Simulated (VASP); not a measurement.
# A VASP study of TlNi2S2 (LDA + U): structure first, properties next, part 5 of 13

Wanted: the relaxed cell of TlNi2S2 and its properties. The start is a cell from a database of measured crystal structures.

VASP 6.6.1, plane waves and PAW; the level of theory is named at each step.

Still holding for the runs below: The k-mesh is coarse for a metal.

So far. Step 5 (Magnetic order: antiferromagnetic, q = (1/2, 1/2, 1/2)): The energy lies -37.3 meV an atom from the first pattern. The run ends antiferromagnetic with a largest moment of 0.94 μB, and the mesh shows no gap.

## 6. Magnetic order: antiferromagnetic, q = (1/2, 0, 0)

Level of this step: LDA, DFT+U (Ni d 5 eV), spin-polarised from an antiferromagnetic start; plane waves and PAW (Tl_d, Ni, S) (VASP).

Next, a pattern with opposite moments, which needs a doubled cell; q is given in the reciprocal vectors of the primitive cell.

Contents of INCAR:

```
SYSTEM = TlNi2S2
PREC = Accurate
ENCUT = 400
EDIFF = 1E-06
NELM = 100
ISMEAR = 0
SIGMA = 0.05
LREAL = .FALSE.
ALGO = Normal
GGA = CA
NBANDS = 60
ISPIN = 2
MAGMOM = 0 0 1 -1 1 -1 0 0 0 0
LDAU = .TRUE.
LDAUTYPE = 2
LDAUL = -1 2 -1
LDAUU = 0 5 0
LDAUJ = 0 0 0
LDAUPRINT = 1
LASPH = .TRUE.
LMAXMIX = 4
LORBIT = 11
LWAVE = .FALSE.
LCHARG = .FALSE.
KPAR = 8
ISIF = 2
```

Contents of POSCAR:

```
TlNi2S2
1.0
    0.0000000000     -7.5840000000      0.0000000000
   -3.7920000000      0.0000000000      0.0000000000
    1.8960000000     -1.8960000000     -6.3850000000
Tl Ni S
2 4 4
Direct
    0.0000000000      0.0000000000      0.0000000000
    0.5000000000      0.0000000000      0.0000000000
    0.3750000000      0.7500000000      0.5000000000
    0.8750000000      0.7500000000      0.5000000000
    0.1250000000      0.2500000000      0.5000000000
    0.6250000000      0.2500000000      0.5000000000
    0.1800000000      0.6400000000      0.2800000000
    0.6800000000      0.6400000000      0.2800000000
    0.3200000000      0.3600000000      0.7200000000
    0.8200000000      0.3600000000      0.7200000000
```

Contents of KPOINTS:

```
Automatic mesh
0
Gamma
3 6 6
0 0 0
```

The projector-augmented-wave data sets are Tl_d, Ni and S (LDA family, release 64).

The run is started by

```sh
mpirun -np 8 vasp_std
```

The log of the run:

```text
[banner, memory and clock lines left out]
running    8 mpi-ranks, on    1 nodes
 distrk:  each k-point on    1 cores,    8 groups
 distr:  one band on    1 cores,    1 groups

 POSCAR found type information on POSCAR TlNiS
 POSCAR found :  3 types and      10 ions
 [... a notice as in an earlier step ...]

 LDA part: xc-table for (Slater(with rela. corr.)+CA(PZ))
 , standard interpolation
|                                                                             |
|           W    W    AA    RRRRR   N    N  II  N    N   GGGG   !!!           |
|           W    W   A  A   R    R  NN   N  II  NN   N  G    G  !!!           |
|           W    W  A    A  R    R  N N  N  II  N N  N  G       !!!           |
|           W WW W  AAAAAA  RRRRR   N  N N  II  N  N N  G  GGG   !            |
|           WW  WW  A    A  R   R   N   NN  II  N   NN  G    G                |
|           W    W  A    A  R    R  N    N  II  N    N   GGGG   !!!           |
|                                                                             |
|     Your reciprocal lattice and k-lattice belong to different lattice       |
|     classes:                                                                |
|                                                                             |
|        The reciprocal lattice is base-centered monoclinic,                  |
|        whereas your k-lattice is body-centered tetragonal.                  |
|                                                                             |
|     Results are often still useful ...                                      |
|                                                                             |

 POSCAR, INCAR and KPOINTS ok, starting setup
 FFT: planning ... GRIDC
 FFT: planning ... GRID_SOFT
 FFT: planning ... GRID
 WAVECAR not read
 entering main loop
       N       E                     dE             d eps       ncg     rms          rms(c)
DAV:   1     0.678373341730E+03    0.67837E+03   -0.34344E+04  8160   0.134E+03
DAV:   2     0.376030337883E+02   -0.64077E+03   -0.60966E+03  8180   0.344E+02
DAV:   3    -0.388273815868E+02   -0.76430E+02   -0.73398E+02  9040   0.132E+02
DAV:   4    -0.427119642952E+02   -0.38846E+01   -0.38399E+01  9516   0.279E+01
DAV:   5    -0.428256977246E+02   -0.11373E+00   -0.11354E+00  9856   0.516E+00    0.206E+01
DAV:   6    -0.433342091911E+02   -0.50851E+00   -0.20930E+01 10104   0.541E+01    0.195E+01
DAV:   7    -0.411684423979E+02    0.21658E+01   -0.94199E+00  9676   0.482E+01    0.792E+00
DAV:   8    -0.413804521340E+02   -0.21201E+00   -0.17555E+00 10808   0.646E+00    0.577E+00
DAV:   9    -0.414630330507E+02   -0.82581E-01   -0.43002E-01 11296   0.586E+00    0.390E+00
DAV:  10    -0.415916895392E+02   -0.12866E+00   -0.49361E-01 13032   0.581E+00    0.338E+00
DAV:  11    -0.417963156079E+02   -0.20463E+00   -0.74842E-01 12820   0.441E+00    0.342E+00
DAV:  12    -0.416528754962E+02    0.14344E+00   -0.75494E-01 11812   0.464E+00    0.325E+00
DAV:  13    -0.416329243796E+02    0.19951E-01   -0.12119E+00 12452   0.557E+00    0.271E+00
DAV:  14    -0.416818405546E+02   -0.48916E-01   -0.24124E-01 12556   0.453E+00    0.204E+00
DAV:  15    -0.417059763360E+02   -0.24136E-01   -0.63830E-01 12928   0.972E+00    0.630E-01
DAV:  16    -0.417464179401E+02   -0.40442E-01   -0.33954E-01 10796   0.352E+00    0.831E-01
DAV:  17    -0.417431756480E+02    0.32423E-02   -0.18027E-02 10032   0.879E-01    0.551E-01
DAV:  18    -0.417430876446E+02    0.88003E-04   -0.46294E-03 11592   0.382E-01    0.383E-01
DAV:  19    -0.417422421317E+02    0.84551E-03   -0.56289E-03 13464   0.662E-01    0.226E-01
DAV:  20    -0.417415520216E+02    0.69011E-03   -0.22518E-02 11824   0.763E-01    0.102E-01
DAV:  21    -0.417418039126E+02   -0.25189E-03   -0.25668E-03 11268   0.268E-01    0.681E-02
DAV:  22    -0.417420235139E+02   -0.21960E-03   -0.15062E-03 13056   0.246E-01    0.390E-02
DAV:  23    -0.417421158391E+02   -0.92325E-04   -0.35023E-04 11196   0.134E-01    0.266E-02
DAV:  24    -0.417421401787E+02   -0.24340E-04   -0.17585E-04 11716   0.796E-02    0.167E-02
DAV:  25    -0.417421538326E+02   -0.13654E-04   -0.79950E-05 12204   0.715E-02    0.118E-02
DAV:  26    -0.417421556845E+02   -0.18519E-05   -0.27562E-05 10184   0.301E-02    0.869E-03
DAV:  27    -0.417421572308E+02   -0.15463E-05   -0.67357E-06  6596   0.198E-02    0.629E-03
DAV:  28    -0.417421577317E+02   -0.50099E-06   -0.87620E-06  7848   0.212E-02
   1 F= -.41742158E+02 E0= -.41741091E+02  d E =-.213347E-02  mag=     0.0000
```

Run time: 3 min. Hardware: 8 MPI ranks of AMD EPYC 7R43, shared host; peak memory 3.6 GiB.

OUTCAR, selected parts (step 6):

```text
   k-points           NKPTS =     34   k-points in BZ     NKDIM =     34   number of bands    NBANDS=     60

   ENCUT  =  400.0 eV  29.40 Ry    5.42 a.u.  12.37  6.18 11.29*2*pi/ulx,y,z

   NELECT =      90.0000    total number of electrons

atom =   3  type =  2  l = 2

 onsite density matrix

spin component  1

  0.9553 -0.0000  0.0000  0.0011  0.0000
 -0.0000  0.9588  0.0035  0.0000 -0.0035
  0.0000  0.0035  0.9556 -0.0000  0.0006
  0.0011  0.0000 -0.0000  0.9665 -0.0000
  0.0000 -0.0035  0.0006 -0.0000  0.9560

spin component  2

  0.8768  0.0000 -0.0000 -0.1638 -0.0000
  0.0000  0.6297 -0.0532 -0.0000 -0.1931
 -0.0000 -0.0532  0.9334  0.0000 -0.0294
 -0.1638 -0.0000  0.0000  0.4542  0.0000
 -0.0000 -0.1931 -0.0294  0.0000  0.8098

 occupancies and eigenvectors

  o =  0.3981  v =  0.0000  0.0000  0.0000  0.0000  0.0000  0.3238  0.0000  0.0000  0.9461  0.0000      0.0000  0.0000  0.0000  0.0000  0.0000  0.0000  0.0000  0.0000  0.0000  0.0000
  o =  0.4983  v =  0.0000  0.0000  0.0000  0.0000  0.0000  0.0000 -0.8360 -0.1382  0.0000 -0.5310      0.0000  0.0000  0.0000  0.0000  0.0000  0.0000  0.0000  0.0000  0.0000  0.0000
  o =  0.9315  v =  0.0000  0.0000  0.0000  0.0000  0.0000  0.0000 -0.4649 -0.3357 -0.0000  0.8192      0.0000  0.0000  0.0000  0.0000  0.0000  0.0000  0.0000  0.0000  0.0000  0.0000
  o =  0.9329  v =  0.0000  0.0000  0.0000  0.0000  0.0000  0.9461  0.0000  0.0000 -0.3238 -0.0000      0.0000  0.0000  0.0000  0.0000  0.0000  0.0000  0.0000  0.0000  0.0000  0.0000
  o =  0.9433  v =  0.0000  0.0000  0.0000  0.0000  0.0000  0.0000  0.2915 -0.9318 -0.0000 -0.2164      0.0000  0.0000  0.0000  0.0000  0.0000  0.0000  0.0000  0.0000  0.0000  0.0000
  o =  0.9518  v =  0.0000  0.5747 -0.6101  0.0000  0.5454  0.0000  0.0000  0.0000  0.0000  0.0000      0.0000  0.0000  0.0000  0.0000  0.0000  0.0000  0.0000  0.0000  0.0000  0.0000
  o =  0.9552  v = -0.9957 -0.0000  0.0000  0.0931  0.0000  0.0000  0.0000  0.0000  0.0000  0.0000      0.0000  0.0000  0.0000  0.0000  0.0000  0.0000  0.0000  0.0000  0.0000  0.0000
  o =  0.9564  v =  0.0000 -0.0393 -0.6863  0.0000 -0.7263  0.0000  0.0000  0.0000  0.0000  0.0000      0.0000  0.0000  0.0000  0.0000  0.0000  0.0000  0.0000  0.0000  0.0000  0.0000
  o =  0.9622  v =  0.0000  0.8174  0.3960  0.0000 -0.4184  0.0000  0.0000  0.0000  0.0000  0.0000      0.0000  0.0000  0.0000  0.0000  0.0000  0.0000  0.0000  0.0000  0.0000  0.0000
  o =  0.9666  v =  0.0931 -0.0000  0.0000  0.9957  0.0000  0.0000  0.0000  0.0000  0.0000  0.0000      0.0000  0.0000  0.0000  0.0000  0.0000  0.0000  0.0000  0.0000  0.0000  0.0000

atom =   4  type =  2  l = 2

 onsite density matrix

spin component  1

  0.8768  0.0000 -0.0000 -0.1638 -0.0000
  0.0000  0.6297 -0.0532  0.0000 -0.1931
 -0.0000 -0.0532  0.9334 -0.0000 -0.0294
 -0.1638  0.0000 -0.0000  0.4542  0.0000
 -0.0000 -0.1931 -0.0294  0.0000  0.8098

spin component  2

  0.9553 -0.0000  0.0000  0.0011  0.0000
 -0.0000  0.9588  0.0035 -0.0000 -0.0035
  0.0000  0.0035  0.9556  0.0000  0.0006
  0.0011 -0.0000  0.0000  0.9665 -0.0000
  0.0000 -0.0035  0.0006 -0.0000  0.9560

 occupancies and eigenvectors

  o =  0.3981  v =  0.3238 -0.0000 -0.0000  0.9461 -0.0000  0.0000  0.0000  0.0000  0.0000  0.0000      0.0000  0.0000  0.0000  0.0000  0.0000  0.0000  0.0000  0.0000  0.0000  0.0000
  o =  0.4983  v = -0.0000 -0.8360 -0.1382 -0.0000 -0.5310  0.0000  0.0000  0.0000  0.0000  0.0000      0.0000  0.0000  0.0000  0.0000  0.0000  0.0000  0.0000  0.0000  0.0000  0.0000
  o =  0.9315  v = -0.0000 -0.4649 -0.3357  0.0000  0.8192  0.0000  0.0000  0.0000  0.0000  0.0000      0.0000  0.0000  0.0000  0.0000  0.0000  0.0000  0.0000  0.0000  0.0000  0.0000
  o =  0.9329  v =  0.9461 -0.0000 -0.0000 -0.3238  0.0000  0.0000  0.0000  0.0000  0.0000  0.0000      0.0000  0.0000  0.0000  0.0000  0.0000  0.0000  0.0000  0.0000  0.0000  0.0000
[...]
o =  0.9315  v = -0.0000 -0.4649 -0.3357  0.0000  0.8192  0.0000  0.0000  0.0000  0.0000  0.0000      0.0000  0.0000  0.0000  0.0000  0.0000  0.0000  0.0000  0.0000  0.0000  0.0000
  o =  0.9329  v =  0.9461 -0.0000 -0.0000 -0.3238  0.0000  0.0000  0.0000  0.0000  0.0000  0.0000      0.0000  0.0000  0.0000  0.0000  0.0000  0.0000  0.0000  0.0000  0.0000  0.0000
  o =  0.9433  v = -0.0000  0.2915 -0.9318  0.0000 -0.2164  0.0000  0.0000  0.0000  0.0000  0.0000      0.0000  0.0000  0.0000  0.0000  0.0000  0.0000  0.0000  0.0000  0.0000  0.0000
  o =  0.9518  v =  0.0000  0.0000  0.0000  0.0000  0.0000  0.0000  0.5747 -0.6101  0.0000  0.5454      0.0000  0.0000  0.0000  0.0000  0.0000  0.0000  0.0000  0.0000  0.0000  0.0000
  o =  0.9552  v =  0.0000  0.0000  0.0000  0.0000  0.0000 -0.9957 -0.0000 -0.0000  0.0931 -0.0000      0.0000  0.0000  0.0000  0.0000  0.0000  0.0000  0.0000  0.0000  0.0000  0.0000
  o =  0.9564  v =  0.0000  0.0000  0.0000  0.0000  0.0000  0.0000 -0.0393 -0.6863 -0.0000 -0.7263      0.0000  0.0000  0.0000  0.0000  0.0000  0.0000  0.0000  0.0000  0.0000  0.0000
  o =  0.9622  v =  0.0000  0.0000  0.0000  0.0000  0.0000  0.0000  0.8174  0.3960  0.0000 -0.4184      0.0000  0.0000  0.0000  0.0000  0.0000  0.0000  0.0000  0.0000  0.0000  0.0000
  o =  0.9666  v =  0.0000  0.0000  0.0000  0.0000  0.0000  0.0931 -0.0000 -0.0000  0.9957 -0.0000      0.0000  0.0000  0.0000  0.0000  0.0000  0.0000  0.0000  0.0000  0.0000  0.0000

 E-fermi :   6.0488

 spin component 1
 k-point     1 :       0.0000    0.0000    0.0000
  band No.  band energies     occupation
    ...
     39       4.1629      1.00000
     40       4.2049      1.00000
     41       5.0150      1.00000
     42       5.3352      1.00000
     43       5.7389      1.00000
     44       6.1031      0.06219
     45       6.2354      0.00000
     46       6.5673      0.00000
     47       6.5859      0.00000
     48       7.3183      0.00000
    ...

 k-point     2 :       0.3333    0.0000   -0.0000
  band No.  band energies     occupation
    ...
     40       4.5436      1.00000
     41       5.0641      1.00000
     42       5.2636      1.00000
     43       5.6956      1.00000
     44       5.9379      0.99914
     45       6.4257      0.00000
     46       6.6010      0.00000
     47       6.6648      0.00000
     48       7.3577      0.00000
     49       8.2419      0.00000
    ...

  Total      -11.7398616     -9.3633195     -6.9448533      0.0000000      1.4839439      0.0000000
  in kB     -102.4344414    -81.6982719    -60.5962998      0.0000000     12.9479354      0.0000000
  external PRESSURE =     -81.5763377 kB  Pullay stress =       0.0000000 kB

 POSITION                                       TOTAL-FORCE (eV/Angst)
 -----------------------------------------------------------------------------------
      0.00000      0.00000      0.00000        -0.000000     -0.000000      0.000000
      0.00000     -3.79200      0.00000         0.000000     -0.000000      0.000000
     -1.89600     -3.79200     -3.19250        -0.000000      0.328664     -0.007406
     -1.89600     -7.58400     -3.19250        -0.000000      0.328664     -0.007406
      0.00000     -1.89600     -3.19250         0.000000     -0.328664      0.007406
      0.00000     -5.68800     -3.19250         0.000000     -0.328664      0.007406
     -1.89600     -1.89600     -1.78780         0.000000      0.327943     -1.304076
     -1.89600     -5.68800     -1.78780         0.000000      0.327943     -1.304076
      0.00000     -3.79200     -4.59720         0.000000     -0.327943      1.304076
      0.00000     -7.58400     -4.59720         0.000000     -0.327943      1.304076
 -----------------------------------------------------------------------------------
    total drift:                               -0.000000      0.000000      0.000000

  FREE ENERGIE OF THE ION-ELECTRON SYSTEM (eV)
  ---------------------------------------------------
  free  energy   TOTEN  =       -41.7421577317 eV

  energy  without entropy=      -41.7400242597  energy(sigma->0) =      -41.74109100

 magnetization (x)
# of ion       s       p       d       tot
------------------------------------------
    1        0.000   0.000   0.000   0.000
    2        0.000   0.000   0.000   0.000
    3        0.003   0.007   1.089   1.098
    4       -0.003  -0.007  -1.089  -1.098
    5        0.003   0.007   1.089   1.098
    6       -0.003  -0.007  -1.089  -1.098
    7        0.002   0.065   0.000   0.067
    8       -0.002  -0.065   0.000  -0.067
    9        0.002   0.065   0.000   0.067
   10       -0.002  -0.065   0.000  -0.067
--------------------------------------------------
tot          0.000   0.000   0.000   0.000

[... 15 further parts left out ...]
```

At this level the cell is under a tension of 8.2 GPa, so at these settings it is away from equilibrium.

This step gave:

* SCF cycles: 28
* irreducible k-points: 34
* symmetry operations: 4
* free energy (TOTEN): -41.74 eV
* energy at zero smearing: -41.74 eV
* Fermi energy: 6.049 eV
* pressure: -8.158 GPa

Spin moment in the PAW sphere by atom:

| atom | spin moment in the PAW sphere (μB) |
| --- | --- |
| Tl1 | 0.00 |
| Tl2 | 0.00 |
| Ni3 | 1.10 |
| Ni4 | -1.10 |
| Ni5 | 1.10 |
| Ni6 | -1.10 |
| S7 | 0.07 |
| S8 | -0.07 |
| S9 | 0.07 |
| S10 | -0.07 |

Force by atom:

| atom | x (eV/Å) | y (eV/Å) | z (eV/Å) | size |
| --- | --- | --- | --- | --- |
| Tl1 | 0.00 | 0.00 | 0.00 | 0.00 |
| Tl2 | 0.00 | 0.00 | 0.00 | 0.00 |
| Ni3 | 0.00 | 0.33 | -0.01 | 0.33 |
| Ni4 | 0.00 | 0.33 | -0.01 | 0.33 |
| Ni5 | 0.00 | -0.33 | 0.01 | 0.33 |
| Ni6 | 0.00 | -0.33 | 0.01 | 0.33 |
| S7 | 0.00 | 0.33 | -1.30 | 1.34 |
| S8 | 0.00 | 0.33 | -1.30 | 1.34 |
| S9 | 0.00 | -0.33 | 1.30 | 1.34 |
| S10 | 0.00 | -0.33 | 1.30 | 1.34 |

The energy lies +8.5 meV an atom from the first pattern. The run ends antiferromagnetic with a largest moment of 1.10 μB, and the mesh shows no gap.

## 7. The orders side by side

This step: collinear orders at LDA, DFT+U (Ni d 5 eV); plane waves and PAW (VASP 6.6.1).

No new run; the numbers come from the runs before.

Patterns, by row:

| start | atoms | energy less that of the first (meV/atom) | largest site moment (μB) | end state |
| --- | --- | --- | --- | --- |
| ferromagnetic | 5 | 0 | 0.86 | ferromagnetic |
| antiferromagnetic within the cell | 5 | 22.6 | 0.97 | antiferromagnetic |
| antiferromagnetic, q = (0, 0, 1/2) | 10 | 1.2 | 0.86 | antiferromagnetic |
| antiferromagnetic, q = (1/2, 1/2, 1/2) | 10 | -37.3 | 0.94 | antiferromagnetic |
| antiferromagnetic, q = (1/2, 0, 0) | 10 | 8.5 | 1.1 | antiferromagnetic |

The session goes on in the lowest magnetic state found: antiferromagnetic, q = (1/2, 1/2, 1/2). The next one lies 37.3 meV an atom higher.

[end of part 5 of 13]

[Lines on the potential files, build, host, timing and source positions are cut from VASP's logs without a mark.]

[Logs are printed without paths, hosts, clocks, repeated set-up lines and the standing remarks that a program may print on its own settings, such as how far it seeks lower states.]

[Hosts, paths, dates, database ids (printed as entryN), source tags and the programs' standing remarks are cut or masked in the printed files.]

[A measured line is paired with the nearest computed mode of its activity, which favours agreement.]

[In band tables of VASP the shares of atoms and orbitals are scaled to a sum of 1 inside the atoms' spheres.]
